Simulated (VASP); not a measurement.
# GaN: excitons from the Bethe-Salpeter equation, part 2 of 4

What does the electron-hole attraction do to the spectrum of GaN? The cell is of the wurtzite type, one of the forms listed for this formula. The start is a cell from a database of measured crystal structures.

VASP 6.6.1, plane waves and PAW; the level of theory is named at each step.

So far. Step 2 (Relaxation): At LDA, with these data sets, the largest force is down to 5.7e-4 eV/Å.

The database entry behind the starting cell differs from later determinations by our own check (about 0.3 % short, ideal inner coordinate), so it need not match the best structure at ambient conditions.

### 3. Ground state

This step: LDA; plane waves and PAW (Ga_d_GW, N_GW) (VASP 6.6.1).

The orbitals come from a self-consistent LDA run with a tight EDIFF and a narrow smearing. KPOINTS_OPT adds the bands along a path, which shows whether the mesh holds the band edges.

File INCAR:

```
SYSTEM = GaN
PREC = Accurate
ENCUT = 450
EDIFF = 1E-08
NELM = 100
ISMEAR = 0
SIGMA = 0.01
LREAL = .FALSE.
ALGO = Normal
GGA = CA
NBANDS = 24
LORBIT = 11
LWAVE = .TRUE.
LCHARG = .FALSE.
KPAR = 8
```

File POSCAR:

```
GaN
1.0
    3.1800000000      0.0000000000      0.0000000000
   -1.5900000000      2.7539607840      0.0000000000
    0.0000000000      0.0000000000      5.1660000000
Ga N
2 2
Direct
    0.6666666667      0.3333333333      0.4989852932
    0.3333333333      0.6666666667      0.9989852932
    0.6666666667      0.3333333333      0.8760147068
    0.3333333333      0.6666666667      0.3760147068
```

File KPOINTS:

```
Automatic mesh
0
Gamma
6 6 6
0 0 0
```

File KPOINTS_OPT:

```
Line mode
12
Line-mode
Reciprocal
  0.00000000   0.00000000   0.00000000 GAMMA
  0.50000000   0.00000000   0.00000000 M

  0.50000000   0.00000000   0.00000000 M
  0.33333333   0.33333333   0.00000000 K

  0.33333333   0.33333333   0.00000000 K
  0.00000000   0.00000000   0.00000000 GAMMA

  0.00000000   0.00000000   0.00000000 GAMMA
  0.00000000   0.00000000   0.50000000 A

  0.00000000   0.00000000   0.50000000 A
  0.50000000   0.00000000   0.50000000 L

  0.50000000   0.00000000   0.50000000 L
  0.33333333   0.33333333   0.50000000 H

  0.33333333   0.33333333   0.50000000 H
  0.00000000   0.00000000   0.50000000 A

  0.50000000   0.00000000   0.50000000 L
  0.50000000   0.00000000   0.00000000 M

  0.33333333   0.33333333   0.00000000 K
  0.33333333   0.33333333   0.50000000 H
```

Potentials, in the order of the species: Ga_d_GW and N_GW (LDA family, release 64).

Launch:

```sh
$ mpirun -np 8 vasp_std
```

Output:

```text
[banner, memory and clock lines left out]
running    8 mpi-ranks, on    1 nodes
 distrk:  each k-point on    1 cores,    8 groups
 distr:  one band on    1 cores,    1 groups

 POSCAR found type information on POSCAR GaN
 POSCAR found :  2 types and       4 ions
 [... a notice as in an earlier step ...]

 LDA part: xc-table for (Slater(with rela. corr.)+CA(PZ))
 , standard interpolation
 POSCAR, INCAR and KPOINTS ok, starting setup
 FFT: planning ... GRIDC
 FFT: planning ... GRID_SOFT
 FFT: planning ... GRID
 WAVECAR not read
 entering main loop
       N       E                     dE             d eps       ncg     rms          rms(c)
DAV:   1     0.385192535446E+03    0.38519E+03   -0.18620E+04  1344   0.233E+03
DAV:   2     0.179150096345E+02   -0.36728E+03   -0.35487E+03  1536   0.534E+02
DAV:   3    -0.299335306801E+02   -0.47849E+02   -0.47335E+02  1632   0.234E+02
DAV:   4    -0.318928919728E+02   -0.19594E+01   -0.19556E+01  1840   0.560E+01
DAV:   5    -0.319296483425E+02   -0.36756E-01   -0.36752E-01  1712   0.687E+00    0.158E+01
DAV:   6    -0.279419438791E+02    0.39877E+01   -0.13011E+01  2592   0.628E+01    0.736E+00
DAV:   7    -0.279438935556E+02   -0.19497E-02   -0.11701E+00  1760   0.120E+01    0.459E+00
DAV:   8    -0.279058239545E+02    0.38070E-01   -0.22906E-01  2280   0.699E+00    0.909E-01
DAV:   9    -0.278915585460E+02    0.14265E-01   -0.66021E-02  2200   0.540E+00    0.104E-01
DAV:  10    -0.278918885046E+02   -0.32996E-03   -0.54519E-03  2120   0.922E-01    0.345E-02
DAV:  11    -0.278919092468E+02   -0.20742E-04   -0.15606E-04  2040   0.215E-01    0.106E-02
DAV:  12    -0.278919092754E+02   -0.28593E-07   -0.14982E-05  1928   0.112E-01    0.442E-03
DAV:  13    -0.278919089899E+02    0.28548E-06   -0.33713E-06  1944   0.236E-02    0.593E-04
DAV:  14    -0.278919089650E+02    0.24879E-07   -0.13119E-07  2008   0.442E-03    0.383E-04
DAV:  15    -0.278919089498E+02    0.15197E-07   -0.77500E-09  1192   0.969E-04    0.198E-04
DAV:  16    -0.278919089433E+02    0.65147E-08   -0.62330E-09  1024   0.118E-03
   1 F= -.27891909E+02 E0= -.27891909E+02  d E =-.411142E-16
 Start KPOINTS_OPT (optional k-point list driver)
k-point batch [1-28\108]
       N       E                     dE             ncg
DAV:   1     0.607589780932E+04   -0.23899E+05     1352
DAV:   2    -0.378196778529E+04   -0.98579E+04     1488
DAV:   3    -0.510019950536E+04   -0.13182E+04     1720
DAV:   4    -0.515128209893E+04   -0.51083E+02     1728
DAV:   5    -0.515285983842E+04   -0.15777E+01     1808
DAV:   6    -0.515292143722E+04   -0.61599E-01     1936
DAV:   7    -0.515292252898E+04   -0.10918E-02     1832
DAV:   8    -0.515292257527E+04   -0.46289E-04     1992
DAV:   9    -0.515292257601E+04   -0.73790E-06     1848
DAV:  10    -0.515292257603E+04   -0.19128E-07     1232
DAV:  11    -0.515292257603E+04   -0.39490E-08     1224
[...]
k-point batch [85-108\108]
       N       E                     dE             ncg
DAV:   1     0.681504944244E+04   -0.28600E+05     1152
DAV:   2    -0.161418470220E+04   -0.84292E+04     1304
DAV:   3    -0.269775675289E+04   -0.10836E+04     1488
DAV:   4    -0.273954168382E+04   -0.41785E+02     1400
DAV:   5    -0.274091692374E+04   -0.13752E+01     1584
DAV:   6    -0.274097749475E+04   -0.60571E-01     1560
DAV:   7    -0.274097858711E+04   -0.10924E-02     1576
DAV:   8    -0.274097862782E+04   -0.40711E-04     1624
DAV:   9    -0.274097862855E+04   -0.72069E-06     1608
DAV:  10    -0.274097862856E+04   -0.13289E-07      968
DAV:  11    -0.274097862856E+04   -0.21337E-08     1080
 writing wavefunctions
```

Wall time 12 s (8 MPI ranks of AMD EPYC 7R43, shared host); peak memory 1.1 GiB; 90 s of CPU time.

From OUTCAR (step 3):

```text
 Found     28 irreducible k-points:

   k-points           NKPTS =     28   k-points in BZ     NKDIM =     28   number of bands    NBANDS=     24

   dimension x,y,z NGX =    24 NGY =   24 NGZ =   36
   dimension x,y,z NGXF=    48 NGYF=   48 NGZF=   72

   ENCUT  =  450.0 eV  33.07 Ry    5.75 a.u.   5.50  5.50  8.94*2*pi/ulx,y,z

   NELECT =      36.0000    total number of electrons

 E-fermi :   5.0235

 k-point     1 :       0.0000    0.0000    0.0000
  band No.  band energies     occupation
    ...
     14       3.9093      2.00000
     15       3.9093      2.00000
     16       4.9424      2.00000
     17       4.9707      2.00000
     18       4.9707      2.00000
     19       6.9720      0.00000
     20       9.1694      0.00000
     21      14.0918      0.00000
     22      14.7104      0.00000
     23      14.7104      0.00000
    ...

 k-point     2 :       0.1667    0.0000    0.0000
  band No.  band energies     occupation
    ...
     14       2.1953      2.00000
     15       3.2576      2.00000
     16       3.3859      2.00000
     17       4.6483      2.00000
     18       4.7234      2.00000
     19       8.4533      0.00000
     20      10.4414      0.00000
     21      13.0080      0.00000
     22      13.7826      0.00000
     23      15.2946      0.00000
    ...

  Total       -1.5221956     -1.5221956     -1.2421546      0.0000000      0.0000000      0.0000000
  in kB      -53.9065802    -53.9065802    -43.9892896      0.0000000      0.0000000      0.0000000
  external PRESSURE =     -50.6008166 kB  Pullay stress =       0.0000000 kB

  energy-cutoff  :      450.00
  volume of cell :       45.24
      direct lattice vectors                 reciprocal lattice vectors
     3.180000000  0.000000000  0.000000000     0.314465409  0.181556688  0.000000000
    -1.590000000  2.753960784  0.000000000     0.000000000  0.363113377  0.000000000
     0.000000000  0.000000000  5.166000000     0.000000000  0.000000000  0.193573364

 POSITION                                       TOTAL-FORCE (eV/Angst)
 -----------------------------------------------------------------------------------
      1.59000      0.91799      2.57776         0.000000      0.000000      0.000022
     -0.00000      1.83597      5.16076         0.000000     -0.000000      0.000022
      1.59000      0.91799      4.52549        -0.000000      0.000000     -0.000022
     -0.00000      1.83597      1.94249         0.000000      0.000000     -0.000022
 -----------------------------------------------------------------------------------
    total drift:                               -0.000000     -0.000000     -0.001127

  FREE ENERGIE OF THE ION-ELECTRON SYSTEM (eV)
  ---------------------------------------------------
  free  energy   TOTEN  =       -27.8919089433 eV

  energy  without entropy=      -27.8919089433  energy(sigma->0) =      -27.89190894

 total charge
# of ion       s       p       d       tot
------------------------------------------
    1        0.790   0.921  10.132  11.843
    2        0.790   0.921  10.132  11.843
    3        1.186   2.452   0.000   3.638
    4        1.186   2.452   0.000   3.638
--------------------------------------------------
tot          3.952   6.744  20.264  30.960

[... 3 parts as in an earlier step ...]

[... 7 further parts left out ...]
```

This step gave:

| Property | Result |
| --- | --- |
| free energy (TOTEN) | -27.89 eV |
| Fermi energy | 5.024 eV |
| pressure | -5.060 GPa |
| least gap on mesh and path | 2.001 eV |
| least direct gap on mesh and path | 2.001 eV |

The highest empty bands on the path are converged less tightly, to about 0.1 eV. The electronic bands at the labelled points (eV, zero at the valence-band top; v1 is the highest filled band, c1 the lowest empty one):

| point | v4 | v3 | v2 | v1 | c1 | c2 | c3 | c4 |
| --- | --- | --- | --- | --- | --- | --- | --- | --- |
| Γ | -1.06 | -0.03 | 0.00 | 0.00 | 2.00 | 4.20 | 9.12 | 9.74 |
| 0.45 of the way | -2.56 | -1.91 | -0.59 | -0.43 | 4.10 | 5.82 | 7.46 | 8.50 |
| M | -4.29 | -2.81 | -2.26 | -1.01 | 4.92 | 5.54 | 5.96 | 8.55 |
| 0.45 of the way | -4.27 | -3.56 | -2.39 | -1.80 | 5.56 | 6.28 | 6.46 | 8.42 |
| K | -5.41 | -3.04 | -3.04 | -2.78 | 5.02 | 7.77 | 7.77 | 8.31 |
| 0.45 of the way | -4.02 | -2.73 | -1.24 | -1.08 | 5.27 | 6.75 | 7.16 | 7.48 |
| Γ | -1.06 | -0.03 | 0.00 | 0.00 | 2.00 | 4.20 | 9.12 | 9.74 |
| 0.45 of the way | -0.94 | -0.94 | -0.14 | -0.14 | 3.03 | 4.30 | 8.78 | 9.58 |
| A | -0.54 | -0.54 | -0.54 | -0.54 | 4.25 | 4.25 | 8.37 | 8.37 |
| 0.45 of the way | -2.05 | -2.05 | -1.22 | -1.22 | 5.25 | 5.25 | 7.52 | 7.52 |
| L | -1.99 | -1.99 | -1.91 | -1.91 | 4.33 | 4.33 | 7.67 | 7.67 |
| 0.45 of the way | -3.12 | -3.12 | -1.62 | -1.62 | 5.17 | 5.17 | 8.00 | 8.00 |
| H | -4.29 | -4.29 | -1.49 | -1.49 | 6.38 | 6.38 | 7.22 | 7.22 |
| 0.45 of the way | -2.35 | -2.35 | -1.89 | -1.89 | 5.64 | 5.64 | 7.67 | 7.67 |
| A | -0.54 | -0.54 | -0.54 | -0.54 | 4.25 | 4.25 | 8.37 | 8.37 |
| jump to L | -1.99 | -1.99 | -1.91 | -1.91 | 4.33 | 4.33 | 7.67 | 7.67 |
| 0.45 of the way | -3.20 | -2.54 | -1.67 | -1.37 | 4.17 | 4.96 | 7.61 | 7.68 |
| M | -4.29 | -2.81 | -2.26 | -1.01 | 4.92 | 5.54 | 5.96 | 8.55 |
| jump to K | -5.41 | -3.04 | -3.04 | -2.78 | 5.02 | 7.77 | 7.77 | 8.31 |
| 0.45 of the way | -5.16 | -3.21 | -2.33 | -2.33 | 5.66 | 7.25 | 7.25 | 8.13 |
| H | -4.29 | -4.29 | -1.49 | -1.49 | 6.38 | 6.38 | 7.22 | 7.22 |

Of the projections kept (Ga, N), the largest for each band there; the rest of the weight can lie on other orbitals:

| point | v4 | v3 | v2 | v1 | c1 | c2 | c3 | c4 |
| --- | --- | --- | --- | --- | --- | --- | --- | --- |
| Γ | N 0.71 | N 0.78 | N 0.78 | N 0.78 | N 0.61 | Ga 0.70 | N 0.82 | Ga 1.00 |
| M | N 0.53 | N 0.65 | N 0.63 | N 0.72 | Ga 0.88 | Ga 0.58 | Ga 0.51 | N 0.65 |
| K | N 0.54 | N 0.60 | N 0.60 | N 0.62 | Ga 0.88 | N 0.57 | N 0.57 | N 0.73 |
| Γ | N 0.71 | N 0.78 | N 0.78 | N 0.78 | N 0.61 | Ga 0.70 | N 0.82 | Ga 1.00 |
| A | N 0.74 | N 0.74 | N 0.74 | N 0.74 | N 0.54 | N 0.54 | Ga 0.62 | Ga 0.62 |
| L | N 0.67 | N 0.67 | N 0.68 | N 0.68 | Ga 0.72 | Ga 0.72 | Ga 0.76 | Ga 0.76 |

The electronic bands as a text plot (rows in eV, shown from -7.2 to 7.2 only):

```
    6.9 |    +     +   + +                     +           +   ++
    6.3 |     ++  +     + ++                  +++           +  ++
    5.7 |   ++++++++    +   +                +   +++++        +
    5.1 |  +  ++++  ++++ +           +++    +             ++++
    4.5 |++  +            +  +  +++++   ++++          ++++ +
    3.9 |   +              +  ++  +                      ++
    3.3 |  +                +   ++
    2.7 | +
    2.1 |+                   +++
    1.5 |
    0.9 |
    0.3 |
   -0.3 |*****             *********                    *
   -0.9 |** ******       **  *********                **   **
   -1.5 |***  *   *     ** ***  *     ***  *******  **   **     *
   -2.1 |  *** *****   *  * *    *   *******      ****   * **  *
   -2.7 |   * **** ***** * **               *     *       *****
   -3.3 |    *    * *** * **      *          *   *        *   **
   -3.9 |   *      *   * **        ***        * *     ***  *    *
   -4.5 |    *******   ***        *   *        *    **      *   *
   -5.1 |     ******* *                *           *         ***
   -5.7 |           *****        *      *        **        ****
   -6.3 |   ********     ***    *        *   ****        ** *  **
   -6.9 |***                ****          ***            ***
         Γ      M    K        Γ   A       L    H       A|L M|K  H
```

The cell has a gap of 2.00 eV on mesh and path and a pressure of -5.1 GPa, which holds the misfit of the given cell and coordinates with this functional, and any error of cutoff, mesh and data sets. Spin-orbit coupling is left out, which can shift or reorder these edges.

### 4. Empty bands

ALGO = Exact makes the empty bands from the converged ground state in one step. LOPTICS writes the k-derivatives of the orbitals (WAVEDER), which give the long-wavelength limit of the screening.

File INCAR:

```
SYSTEM = GaN
PREC = Accurate
ENCUT = 450
ISMEAR = 0
SIGMA = 0.01
LREAL = .FALSE.
GGA = CA
NBANDS = 104
ALGO = Exact
NELM = 1
LWAVE = .TRUE.
LCHARG = .FALSE.
LOPTICS = .TRUE.
NEDOS = 1000
CSHIFT = 0.1
```

POSCAR is that of step 3.

KPOINTS is that of step 3.

Launch:

```sh
$ mpirun -np 8 vasp_std
```

Output:

```text
[banner, memory and clock lines left out]
running    8 mpi-ranks, on    1 nodes
 distrk:  each k-point on    8 cores,    1 groups
 distr:  one band on    1 cores,    8 groups

 POSCAR found type information on POSCAR GaN
 POSCAR found :  2 types and       4 ions
 [... a notice as in an earlier step ...]

 LDA part: xc-table for (Slater(with rela. corr.)+CA(PZ))
 , standard interpolation
 found WAVECAR, reading the header
  number of bands has changed, file:    24 present:   104
  trying to continue reading WAVECAR, but it might fail
 POSCAR, INCAR and KPOINTS ok, starting setup
 FFT: planning ... GRIDC
 FFT: planning ... GRID_SOFT
 FFT: planning ... GRID
 reading WAVECAR
 random initialization beyond band           24
 the WAVECAR file was read successfully
 initial charge from wavefunction
 entering main loop
       N       E                     dE             d eps       ncg     rms          rms(c)
DIA:   1    -0.278919089476E+02   -0.27892E+02    0.00000E+00     0   0.000E+00
   1 F= -.27891909E+02 E0= -.27891909E+02  d E =-.526656E-46
 writing wavefunctions
 optical routines
 imaginary and real dielectric function
 recalculating local potential from charge density
 direction            1
 direction            2
 direction            3
```

Wall time 14 s (8 MPI ranks); peak memory 1.4 GiB.

OUTCAR, selected parts (step 4):

```text
 Found     28 irreducible k-points:

   k-points           NKPTS =     28   k-points in BZ     NKDIM =     28   number of bands    NBANDS=    104

   NELECT =      36.0000    total number of electrons

 E-fermi :   5.0690

 k-point     1 :       0.0000    0.0000    0.0000
  band No.  band energies     occupation
    ...
     14       3.9093      2.00000
     15       3.9093      2.00000
     16       4.9424      2.00000
     17       4.9707      2.00000
     18       4.9707      2.00000
     19       6.9719      0.00000
     20       9.1694      0.00000
     21      14.0918      0.00000
     22      14.7105      0.00000
     23      14.7105      0.00000
    ...

 k-point     3 :       0.3333    0.0000    0.0000
  band No.  band energies     occupation
    ...
     14      -0.0056      2.00000
     15       1.0335      2.00000
     16       2.5330      2.00000
     17       3.6817      2.00000
     18       4.2063      2.00000
     19       9.8061      0.00000
     20      10.6198      0.00000
     21      11.5956      0.00000
     22      13.3227      0.00000
     23      15.1804      0.00000
    ...

  Total       -1.5259675     -1.5259675     -1.2459274      0.0000000      0.0000000     -0.0000000
  in kB      -54.0401566    -54.0401566    -44.1229013      0.0000000      0.0000000     -0.0000000
  external PRESSURE =     -50.7344048 kB  Pullay stress =       0.0000000 kB

 POSITION                                       TOTAL-FORCE (eV/Angst)
 -----------------------------------------------------------------------------------
      1.59000      0.91799      2.57776         0.000000     -0.000000      0.000020
     -0.00000      1.83597      5.16076        -0.000000      0.000000      0.000020
      1.59000      0.91799      4.52549        -0.000000      0.000000     -0.000020
     -0.00000      1.83597      1.94249         0.000000      0.000000     -0.000020
 -----------------------------------------------------------------------------------
    total drift:                               -0.000000     -0.000000     -0.001110

  FREE ENERGIE OF THE ION-ELECTRON SYSTEM (eV)
  ---------------------------------------------------
  free  energy   TOTEN  =       -27.8919089476 eV

  energy  without entropy=      -27.8919089476  energy(sigma->0) =      -27.89190895

 plasma frequency squared (from intraband transitions) (eV^2)
  --------------------------------------------------------------------------------------
       0.000       0.000       0.000
       0.000       0.000       0.000
       0.000       0.000       0.000

[... 10 parts as in an earlier step ...]

[... 3 further parts left out ...]
```

The gap is read on the k-mesh alone, so it is an upper bound where the band edges lie off the mesh.

A gap read on the k-mesh alone can miss the band edges.

Numbers from this step:

| Property | Result |
| --- | --- |
| gap on the k-mesh | 2.001 eV |
| least direct gap on the k-mesh | 2.001 eV |

WAVECAR now holds 104 bands for 36 electrons. Its independent-particle dielectric tensor has xx, yy, zz = 6.3, 6.3, 6.2 on this mesh, which isn't tested for convergence in mesh or bands and lacks local fields.

(Continued in part 3 of 4.)

[Lines on the potential files, build, host, timing and source positions are cut from VASP's logs without a mark.]

[Logs are printed without paths, hosts, clocks, repeated set-up lines and the standing remarks that a program may print on its own settings, such as how far it seeks lower states.]

[Hosts, paths, dates, database ids (printed as entryN), source tags and the programs' standing remarks are cut or masked in the printed files.]

[Pressures printed for these runs are not shown converged in the cutoff: they can be off by several GPa and have the wrong sign.]

[In band tables of VASP the shares of atoms and orbitals are scaled to a sum of 1 inside the atoms' spheres.]
